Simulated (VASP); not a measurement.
Calculation: r2SCAN+rVV10, VASP's PBE PAW potentials (set 64) (plane waves; VASP).

VASP input:

### INCAR
```
LMIXTAU = T
LWAVE = F
METAGGA = R2SCAN
LMAXMIX = 6   ! l cut-off of mixed one-centre charges
NELM = 100   ! most electronic steps
LUSE_VDW = T
CPARAM = 0.0093
ALGO = Normal   ! blocked Davidson
LASPH = T   ! aspherical one-centre terms
ISIF = 2   ! forces and stress, cell fixed
ISMEAR = 0   ! Gaussian
LCHARG = F
PREC = Accurate
EDIFF = 1E-6
ENCUT = 400
SIGMA = 0.05   ! width (eV)
EDIFFG = -0.02   ! ionic stop
LREAL = F   ! projection in real space or not
NSW = 30   ! most ionic steps
BPARAM = 11.95
IBRION = 2   ! conjugate gradients
SYSTEM = WSe2 monolayer
```

### POSCAR
```
WSe2 monolayer
1
    3.2401932680     0.0000000000     0.0000000000
   -1.6200966340     2.8060893342     0.0000000000
    0.0000000000     0.0000000000    19.0369387064
W Se
1 2
Direct
  0.6666670000   0.3333330000   0.5000000000
  0.3333330000   0.6666670000   0.5875380389
  0.3333330000   0.6666670000   0.4124619611
```

**KPOINTS**
```
Regular mesh
0
G
  12 12 1
```

POTCAR, in this order: W_sv Se (PBE.64 set). Program: vasp_std.

Output of the run:

**OSZICAR**
```
       N       E                     dE             d eps       ncg     rms          rms(c)
DAV:   1     0.999532317730E+02    0.99953E+02   -0.12652E+04   798   0.103E+03
DAV:   2    -0.751989641714E+02   -0.17515E+03   -0.17208E+03   868   0.252E+02
DAV:   3    -0.875271697635E+02   -0.12328E+02   -0.12288E+02   906   0.694E+01
DAV:   4    -0.876847725480E+02   -0.15760E+00   -0.15735E+00   868   0.872E+00
DAV:   5    -0.876878118916E+02   -0.30393E-02   -0.30365E-02   864   0.124E+00    0.245E+01
DAV:   6    -0.853783752197E+02    0.23094E+01   -0.44783E+00   728   0.203E+01    0.772E+00
DAV:   7    -0.829952314544E+02    0.23831E+01   -0.14767E+00   801   0.740E+00    0.315E+00
DAV:   8    -0.835191010249E+02   -0.52387E+00   -0.46051E-01   738   0.549E+00    0.895E-01
DAV:   9    -0.826636038242E+02    0.85550E+00   -0.62180E-02   773   0.224E+00    0.570E-01
DAV:  10    -0.820581299464E+02    0.60547E+00   -0.34266E-02   659   0.179E+00    0.124E-01
DAV:  11    -0.817595732198E+02    0.29856E+00   -0.15448E-02   663   0.110E+00    0.862E-02
DAV:  12    -0.813684438764E+02    0.39113E+00   -0.18900E-02   655   0.124E+00    0.728E-02
DAV:  13    -0.812920163455E+02    0.76428E-01   -0.39281E-03   730   0.644E-01    0.542E-02
DAV:  14    -0.810366124934E+02    0.25540E+00   -0.16092E-01   783   0.308E+00    0.153E-01
DAV:  15    -0.810338626561E+02    0.27498E-02   -0.42293E-03   853   0.565E-01    0.175E-01
DAV:  16    -0.810344226259E+02   -0.55997E-03   -0.14374E-02   648   0.102E+00    0.127E-01
DAV:  17    -0.810398727851E+02   -0.54502E-02   -0.59040E-03   813   0.657E-01    0.928E-02
DAV:  18    -0.810280996715E+02    0.11773E-01   -0.41109E-02   682   0.158E+00    0.112E-01
DAV:  19    -0.810014473036E+02    0.26652E-01   -0.29462E-02   765   0.125E+00    0.154E-01
DAV:  20    -0.810086999820E+02   -0.72527E-02   -0.11173E-03   786   0.260E-01    0.157E-01
DAV:  21    -0.810093219394E+02   -0.62196E-03   -0.14213E-05   791   0.321E-02    0.156E-01
DAV:  22    -0.810102547169E+02   -0.93278E-03   -0.47004E-05   795   0.651E-02    0.156E-01
DAV:  23    -0.810113768800E+02   -0.11222E-02   -0.18321E-04   859   0.108E-01    0.168E-01
DAV:  24    -0.810088159014E+02    0.25610E-02   -0.21748E-04   795   0.127E-01    0.165E-01
DAV:  25    -0.810010294536E+02    0.77864E-02   -0.13030E-03   841   0.322E-01    0.139E-01
DAV:  26    -0.810021864235E+02   -0.11570E-02   -0.12067E-04   798   0.713E-02    0.125E-01
DAV:  27    -0.810028556215E+02   -0.66920E-03   -0.96051E-04   744   0.194E-01    0.728E-02
DAV:  28    -0.810034838569E+02   -0.62824E-03   -0.12558E-04   776   0.622E-02    0.562E-02
DAV:  29    -0.810052133171E+02   -0.17295E-02   -0.11419E-04   773   0.808E-02    0.599E-02
DAV:  30    -0.810068254044E+02   -0.16121E-02   -0.49064E-04   681   0.120E-01    0.324E-02
DAV:  31    -0.810108584300E+02   -0.40330E-02   -0.31701E-04   651   0.134E-01    0.271E-02
DAV:  32    -0.810126292497E+02   -0.17708E-02   -0.12484E-04   840   0.910E-02    0.205E-02
DAV:  33    -0.810171485938E+02   -0.45193E-02   -0.26646E-03   780   0.359E-01    0.215E-02
DAV:  34    -0.810168153293E+02    0.33326E-03   -0.29192E-04   811   0.140E-01    0.241E-02
DAV:  35    -0.810168951190E+02   -0.79790E-04   -0.35088E-04   646   0.190E-01    0.215E-02
DAV:  36    -0.810171816520E+02   -0.28653E-03   -0.33214E-04   646   0.184E-01    0.139E-02
DAV:  37    -0.810169331797E+02    0.24847E-03   -0.67247E-04   646   0.260E-01    0.910E-03
DAV:  38    -0.810170913175E+02   -0.15814E-03   -0.35285E-04   646   0.147E-01    0.722E-03
DAV:  39    -0.810171454199E+02   -0.54102E-04   -0.93746E-05   798   0.680E-02    0.628E-03
DAV:  40    -0.810169583896E+02    0.18703E-03   -0.23590E-04   664   0.109E-01    0.655E-03
DAV:  41    -0.810171788633E+02   -0.22047E-03   -0.13885E-04   646   0.878E-02    0.603E-03
DAV:  42    -0.810171809728E+02   -0.21095E-05   -0.79148E-06   731   0.245E-02    0.534E-03
DAV:  43    -0.810171825206E+02   -0.15477E-05   -0.46981E-06   739   0.195E-02    0.438E-03
DAV:  44    -0.810171649976E+02    0.17523E-04   -0.20934E-05   646   0.381E-02    0.412E-03
DAV:  45    -0.810171879672E+02   -0.22970E-04   -0.74529E-06   646   0.250E-02    0.385E-03
DAV:  46    -0.810171851983E+02    0.27689E-05   -0.80597E-06   727   0.237E-02    0.300E-03
DAV:  47    -0.810171849120E+02    0.28627E-06   -0.80366E-07   514   0.719E-03
   1 F= -.81017185E+02 E0= -.81017185E+02  d E =-.810172E+02
       N       E                     dE             d eps       ncg     rms          rms(c)
DAV:   1    -0.810235517462E+02   -0.63665E-02   -0.93719E-01   646   0.492E+00    0.723E-01
DAV:   2    -0.810328445791E+02   -0.92928E-02   -0.47508E-02   818   0.124E+00    0.389E-01
DAV:   3    -0.810260177066E+02    0.68269E-02   -0.66754E-03   646   0.644E-01    0.176E-01
DAV:   4    -0.810274425938E+02   -0.14249E-02   -0.23167E-03   646   0.375E-01    0.444E-02
DAV:   5    -0.810274847715E+02   -0.42178E-04   -0.54648E-04   646   0.192E-01    0.867E-03
DAV:   6    -0.810275846613E+02   -0.99890E-04   -0.22411E-05   832   0.323E-02    0.740E-03
DAV:   7    -0.810278630342E+02   -0.27837E-03   -0.36616E-05   646   0.434E-02    0.237E-03
DAV:   8    -0.810279754988E+02   -0.11246E-03   -0.99082E-06   802   0.250E-02    0.208E-03
DAV:   9    -0.810281304679E+02   -0.15497E-03   -0.41349E-05   672   0.459E-02    0.106E-03
DAV:  10    -0.810281774120E+02   -0.46944E-04   -0.12046E-05   833   0.230E-02    0.195E-03
DAV:  11    -0.810282052236E+02   -0.27812E-04   -0.89633E-06   850   0.222E-02    0.878E-04
DAV:  12    -0.810282199668E+02   -0.14743E-04   -0.73310E-06   786   0.192E-02    0.476E-04
DAV:  13    -0.810282205462E+02   -0.57942E-06   -0.14328E-06   506   0.912E-03
   2 F= -.81028221E+02 E0= -.81028221E+02  d E =-.110356E-01
       N       E                     dE             d eps       ncg     rms          rms(c)
DAV:   1    -0.810282414753E+02   -0.21508E-04   -0.61377E-03   646   0.398E-01    0.585E-02
DAV:   2    -0.810279959349E+02    0.24554E-03   -0.56098E-04   646   0.164E-01    0.300E-02
DAV:   3    -0.810282518750E+02   -0.25594E-03   -0.32169E-04   646   0.138E-01    0.134E-02
DAV:   4    -0.810282067348E+02    0.45140E-04   -0.87694E-05   747   0.682E-02    0.227E-03
DAV:   5    -0.810282585972E+02   -0.51862E-04   -0.30338E-05   646   0.451E-02    0.133E-03
DAV:   6    -0.810282665679E+02   -0.79707E-05   -0.23669E-06   523   0.153E-02    0.668E-04
DAV:   7    -0.810282733205E+02   -0.67526E-05   -0.13416E-06   539   0.894E-03    0.201E-04
DAV:   8    -0.810282740434E+02   -0.72293E-06   -0.21611E-07   503   0.521E-03
   3 F= -.81028274E+02 E0= -.81028274E+02  d E =-.110891E-01
```

### OUTCAR
```
------------------------ aborting loop because EDIFF is reached ----------------------------------------
  FORCE on cell =-STRESS in cart. coord.  units (eV):
  Direction    XX          YY          ZZ          XY          YZ          ZX
  --------------------------------------------------------------------------------------
  Total        1.8694719      1.8694714     -0.0358384      0.0000000      0.0000000     -0.0000000
  in kB       17.3045374     17.3045331     -0.3317342      0.0000000      0.0000000     -0.0000000
  external PRESSURE =      11.4257787 kB  Pullay stress =       0.0000000 kB
  volume of cell :      173.09
      direct lattice vectors                 reciprocal lattice vectors
     3.240193268  0.000000000  0.000000000     0.308623566  0.178183921  0.000000000
    -1.620096634  2.806089334  0.000000000     0.000000000  0.356367842  0.000000000
     0.000000000  0.000000000 19.036938706     0.000000000  0.000000000  0.052529454
 POSITION                                       TOTAL-FORCE (eV/Angst)
 -----------------------------------------------------------------------------------
      1.62010      0.93536      9.51847        -0.000000     -0.000000      0.000000
     -0.00000      1.87073     11.20916         0.000000      0.000000     -0.000397
     -0.00000      1.87073      7.82778         0.000000      0.000000      0.000397
 -----------------------------------------------------------------------------------
    total drift:                               -0.000768      0.000448      0.000000
  FREE ENERGIE OF THE ION-ELECTRON SYSTEM (eV)
  ---------------------------------------------------
  free  energy   TOTEN  =       -81.0282740434 eV

  energy  without entropy=      -81.0282740434  energy(sigma->0) =      -81.02827404

 reached required accuracy - stopping structural energy minimisation
```
(Selected blocks of OUTCAR.)

File CONTCAR:
```
WSe2 monolayer
   1.00000000000000
     3.2401932680000001    0.0000000000000000    0.0000000000000000
    -1.6200966340000000    2.8060893342000002    0.0000000000000000
     0.0000000000000000    0.0000000000000000   19.0369387064000009
  W               Se
     1     2
Direct
     0.6666669999999968    0.3333330000000032    0.5000000000000000
     0.3333330000000032    0.6666669999999968    0.5888112484308780
     0.3333330000000032    0.6666669999999968    0.4111887515691220
```

The cell holds a wide vacuum, so values per volume refer to the whole cell.

The cell is a sheet with vacuum, built from a generated structure and held at a biaxial strain of −2% (compressed in the plane) while the ions relax, hence the in-plane stress left at the end.
